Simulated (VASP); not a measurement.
Here is the system:

```yaml
crystal:
  lattice:
    - [1.13335, -1.96302, 0.00000]
    - [1.13335, 1.96302, 0.00000]
    - [0.00000, 0.00000, 3.55749]
  atoms:
    - { symbol: Be, position: [0.38427, 0.61573, 0.25000] }
    - { symbol: Be, position: [0.66667, 0.33333, 0.75000] }
```

Method: PBE GGA, VASP's PBE PAW potentials (set 64) (plane waves; VASP). Settings: 480 eV cut-off, 18×18×10 Γ-centred mesh, first-order Methfessel-Paxton smearing of 0.10 eV, potentials Be.

Problem. Which forces act on the atoms, in eV/Å?

Solution. 
| atom | Fx | Fy | Fz |
|---|---|---|---|
| Be1 | 0.000 | 0.840 | 0.000 |
| Be2 | 0.000 | -0.840 | 0.000 |

Problem. Give the stress tensor in GPa (positive for a compressed cell).

Solution. 
```
-5.66   0.00   0.00
 0.00   3.58   0.00
 0.00   0.00   4.85
```
The pressure is its mean diagonal, 0.92 GPa.

The compound is Be in the hcp structure. This cell was strained or had an atom moved on purpose.
